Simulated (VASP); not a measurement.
**Pt (space group P6_3/mmc): computed properties**

Calculation: LDA (Ceperley-Alder, Perdew-Zunger), VASP's LDA PAW potentials (set 64) (plane waves; VASP).

For Pt, the space group is P6_3/mmc (194), the cell is a = b = 2.712 Å, c = 4.671 Å, α = β = 90.00°, γ = 120.00° and the volume per atom is 14.88 Å³/atom. The band gap (over mesh and band path) is none (metal, semimetal or under 0.01 eV) and the density is 21.77 g/cm³.

```cif
data_Pt2
_chemical_formula_sum 'Pt2'
_space_group_name_H-M_alt 'P63/mmc'
_space_group_IT_number 194
_space_group_name_Hall '-P 6c 2c'
_cell_length_a 2.71230
_cell_length_b 2.71230
_cell_length_c 4.67066
_cell_angle_alpha 90.000
_cell_angle_beta 90.000
_cell_angle_gamma 120.000
loop_
_atom_site_label
_atom_site_type_symbol
_atom_site_symmetry_multiplicity
_atom_site_Wyckoff_symbol
_atom_site_fract_x
_atom_site_fract_y
_atom_site_fract_z
_atom_site_occupancy
Pt1 Pt 2 c 0.33333 0.66667 0.25000 1
```

Unless said otherwise, spin-orbit coupling is left out, though it shifts the bands of the heavy elements here.

The structure comes from a computed database's Pt entry (P6_3/mmc); this hexagonal close-packed form is hypothetical, as platinum is face-centred cubic in nature. It was relaxed first, which changed the volume by -6 %. Symmetry was kept, so distortions that lower it aren't found.
